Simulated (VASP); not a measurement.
Data:

```
GeS2
1.0
   -2.82611     2.82611     4.50597
    2.82611    -2.82611     4.50597
    2.82611     2.82611    -4.50597
Ge S
2 4
Direct
  0.00000   0.00000   0.00000
  0.75000   0.25000   0.50000
  0.64525   0.62500   0.52025
  0.37500   0.89525   0.02025
  0.10475   0.12500   0.47975
  0.87500   0.35475   0.97975
```

Level of theory: r2SCAN meta-GGA, VASP's PBE PAW potentials (set 64) (plane waves; VASP 6.6.1). Run with 400 eV cut-off, 5×5×5 Γ-centred mesh, Gaussian smearing of 0.050 eV, potentials Ge_d S.

Task: Predict the energy per atom (σ→0).

Result: 
| Property | Result |
|---|---|
| energy per atom (σ→0) | -10.363 eV/atom |

Only differences to runs with the same potentials and settings are physical.

The structure comes from a computed database's GeS2 entry (I-42d); how it stands against other phases isn't given here. It was relaxed first. The start is the result of an earlier pass.
